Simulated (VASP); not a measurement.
Given:

```yaml
crystal:
  lattice:
    - [0.00000, 3.27604, 3.27604]
    - [3.27604, 0.00000, 3.27604]
    - [3.27604, 3.27604, 0.00000]
  atoms:
    - { symbol: Na, position: [0.25000, 0.25000, 0.25000] }
    - { symbol: Na, position: [0.75000, 0.75000, 0.75000] }
    - { symbol: S, position: [0.00000, 0.00000, 0.00000] }
```

The numbers are results of PBE GGA, VASP's PBE PAW potentials (set 64) (plane waves; VASP), not measurements. Numerical set-up: 480 eV cut-off, 6×6×6 Γ-centred mesh, Gaussian smearing of 0.050 eV, potentials Na_pv S.

Stress in GPa, positive for a compressed cell; the cube axes lie along x, y and z, and the ions stay on their sites.

```csv
strain,σxx,σyy,σzz
none,0.18,0.18,0.18
"εyy = -0.5 %, εzz = -0.5 %",0.35,0.54,0.54
εyy = -1.0 %,0.35,0.73,0.35
εyy = +1.5 %,-0.05,-0.63,-0.05
```

Question: Fit C11 and C12 to these rows, and predict the stress for εxx = -4.0 %.

Answer: Least squares on Δσ_i = −C11 ε_i − C12 (ε_j + ε_k) over all components shown gives C11 = 55 GPa and C12 = 16 GPa, and so σxx, σyy, σzz = 2.36, 0.82, 0.82 GPa. The run gave 2.49, 0.94, 0.94 GPa; the difference holds the non-linear terms and numerical noise.

Left out are shears, moved atoms, failed runs and, from the fit, strains over 2.5 %.

The compound is Na2S in the antifluorite structure.
